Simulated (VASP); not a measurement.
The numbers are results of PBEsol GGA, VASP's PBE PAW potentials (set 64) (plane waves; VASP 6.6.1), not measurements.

VASP ran on this input.

### POSCAR
```
SnS2
1.0
  1.8267819006  -3.1640793431   0.0000000000
  1.8267819006   3.1640793431   0.0000000000
  0.0000000000   0.0000000000   6.0174651298
Sn S
1 2
direct
  0.0000000000   0.0000000000   0.0000000000
  0.3333330000   0.6666670000   0.2449534156
  0.6666670000   0.3333330000   0.7550465844
```

**KPOINTS**
```
Automatic mesh
0
Gamma
13 13 7
0 0 0
```

**INCAR**
```
! general
SYSTEM  = SnS2
PREC    = Accurate
ENCUT   = 400   ! plane-wave cut-off (eV)
LREAL   = .FALSE.   ! projection in real space or not
LASPH   = .TRUE.
NBANDS  = 51

! electronic loop
EDIFF   = 1E-7
NELM    = 100   ! most electronic steps
ALGO    = Normal   ! blocked Davidson
LMAXMIX = 4   ! l cut-off of mixed one-centre charges

! smearing
ISMEAR  = 0
SIGMA   = 0.01   ! width (eV)

! functional
GGA     = PS   ! PBEsol

! output
LWAVE   = .FALSE.
LCHARG  = .FALSE.
NEDOS   = 1001

! other
LOPTICS = .TRUE.
CSHIFT  = 0.1
```

POTCAR, in this order: Sn_d S (PBE.64 set). Program: vasp_std.

The dielectric response may not be converged in the k-mesh; for small gaps it tends to come out too large. Without a dispersion term in the relaxation, distances and binding between the weakly bound layers, chains or molecules are unreliable, and so is what depends on them.

Predict the energy per atom (σ→0).

```json
{
  "energy per atom (σ→0)": "-4757 meV/atom"
}
```

### OSZICAR
```
...
DAV:   9    -0.142720300487E+02    0.55395E-04   -0.11451E-03 14976   0.107E-01    0.151E-01
DAV:  10    -0.142720333511E+02   -0.33024E-05   -0.12489E-04 16305   0.343E-02    0.529E-02
DAV:  11    -0.142720587892E+02   -0.25438E-04   -0.23147E-05 14360   0.149E-02    0.807E-03
DAV:  12    -0.142720599415E+02   -0.11523E-05   -0.11387E-06 15786   0.403E-03    0.929E-03
DAV:  13    -0.142720605931E+02   -0.65161E-06   -0.45621E-07 14224   0.273E-03    0.712E-04
DAV:  14    -0.142720605928E+02    0.26557E-09   -0.28642E-08 14554   0.796E-04
   1 F= -.14272061E+02 E0= -.14272061E+02  d E =-.397692E-11
 imaginary and real dielectric function
```

The compound is SnS2 in the 1T layered structure. It was relaxed first.
